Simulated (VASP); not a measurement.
OSZICAR of a VASP run on K (bcc):

**OSZICAR**
```
       N       E                     dE             d eps       ncg     rms          rms(c)
DAV:   1     0.359957389251E+02    0.35996E+02   -0.35110E+03   752   0.815E+02
DAV:   2    -0.894925473230E+01   -0.44945E+02   -0.44671E+02   768   0.222E+02
DAV:   3    -0.111067755427E+02   -0.21575E+01   -0.21418E+01  1440   0.385E+01
DAV:   4    -0.111438057498E+02   -0.37030E-01   -0.36402E-01   936   0.391E+00
DAV:   5    -0.111450629720E+02   -0.12572E-02   -0.12562E-02  1320   0.391E-01    0.113E+01
DAV:   6    -0.181527726305E+01    0.93298E+01   -0.42659E+00   912   0.229E+01    0.818E+00
DAV:   7    -0.773162471458E+01   -0.59163E+01   -0.53028E+01   784   0.515E+01    0.789E+00
DAV:   8    -0.677551125074E+01    0.95611E+00   -0.14518E+00  1040   0.117E+01    0.500E+00
DAV:   9    -0.643500530215E+01    0.34051E+00   -0.20971E-01  1064   0.534E+00    0.367E+00
DAV:  10    -0.701875351333E+01   -0.58375E+00   -0.60898E-01   840   0.928E+00    0.407E+00
DAV:  11    -0.703517029391E+01   -0.16417E-01   -0.21119E-02   960   0.208E+00    0.481E+00
DAV:  12    -0.710635584244E+01   -0.71186E-01   -0.99173E-02   784   0.398E+00    0.568E+00
DAV:  13    -0.706396439864E+01    0.42391E-01   -0.75787E-02   760   0.426E+00    0.396E+00
DAV:  14    -0.709203545879E+01   -0.28071E-01   -0.13925E-01   752   0.568E+00    0.217E+00
DAV:  15    -0.697640270821E+01    0.11563E+00   -0.30871E-02   752   0.270E+00    0.128E+00
DAV:  16    -0.685626898775E+01    0.12013E+00   -0.32008E-02   872   0.211E+00    0.107E+00
DAV:  17    -0.659155526832E+01    0.26471E+00   -0.19406E-01   760   0.561E+00    0.507E-01
DAV:  18    -0.647256377381E+01    0.11899E+00   -0.18878E-01   752   0.693E+00    0.171E-01
DAV:  19    -0.647152320279E+01    0.10406E-02   -0.29256E-03  1224   0.682E-01    0.176E-01
DAV:  20    -0.631862955107E+01    0.15289E+00   -0.15776E-01   752   0.521E+00    0.157E-01
DAV:  21    -0.634168032041E+01   -0.23051E-01   -0.57960E-02   752   0.241E+00    0.194E-01
DAV:  22    -0.636702038476E+01   -0.25340E-01   -0.55805E-02   752   0.300E+00    0.237E-01
DAV:  23    -0.636568379237E+01    0.13366E-02   -0.31337E-03  1104   0.399E-01    0.196E-01
DAV:  24    -0.636512202198E+01    0.56177E-03   -0.74219E-04   824   0.329E-01    0.186E-01
DAV:  25    -0.636514616829E+01   -0.24146E-04   -0.46959E-04   768   0.301E-01    0.158E-01
DAV:  26    -0.636434754683E+01    0.79862E-03   -0.15023E-03   752   0.473E-01    0.124E-01
DAV:  27    -0.636442545662E+01   -0.77910E-04   -0.30534E-04   752   0.222E-01    0.104E-01
DAV:  28    -0.636460790692E+01   -0.18245E-03   -0.17037E-04   752   0.166E-01    0.753E-02
DAV:  29    -0.636522995942E+01   -0.62205E-03   -0.10603E-03   752   0.458E-01    0.214E-02
DAV:  30    -0.636521764290E+01    0.12317E-04   -0.20542E-05  1088   0.619E-02    0.102E-02
DAV:  31    -0.636523151663E+01   -0.13874E-04   -0.55290E-05   760   0.960E-02    0.778E-03
DAV:  32    -0.636524071604E+01   -0.91994E-05   -0.25847E-05   800   0.769E-02    0.368E-03
DAV:  33    -0.636523303719E+01    0.76788E-05   -0.11788E-05   792   0.485E-02    0.255E-03
DAV:  34    -0.636523344811E+01   -0.41091E-06   -0.24990E-06   816   0.187E-02    0.206E-03
DAV:  35    -0.636523321881E+01    0.22930E-06   -0.12903E-07  1200   0.414E-03    0.187E-03
DAV:  36    -0.636523350549E+01   -0.28667E-06   -0.11243E-06   784   0.118E-02    0.180E-03
DAV:  37    -0.636523423055E+01   -0.72507E-06   -0.23401E-06   792   0.179E-02    0.785E-04
DAV:  38    -0.636523457072E+01   -0.34017E-06   -0.47520E-07   792   0.738E-03    0.546E-04
DAV:  39    -0.636523446237E+01    0.10835E-06   -0.72915E-08   808   0.264E-03    0.396E-04
DAV:  40    -0.636523444380E+01    0.18568E-07   -0.79150E-08   792   0.338E-03
   1 F= -.63652344E+01 E0= -.63648615E+01  d E =-.111892E-02
```

Problem. Which electronic solver shows in the log?

Solution. It is blocked Davidson (ALGO = Normal, or the opening steps of other solvers). The INCAR had ALGO = Normal.

Problem. Can the final energy be trusted as converged?

Solution. The run converged. It stopped with EDIFF = 1E-7, NELM = 100 (MS2 meta-GGA, plane waves, VASP's PBE PAW potentials (set 64)).

The compound is K in the bcc structure. This cell is one point of a volume scan, at 0.94 of the reference volume.
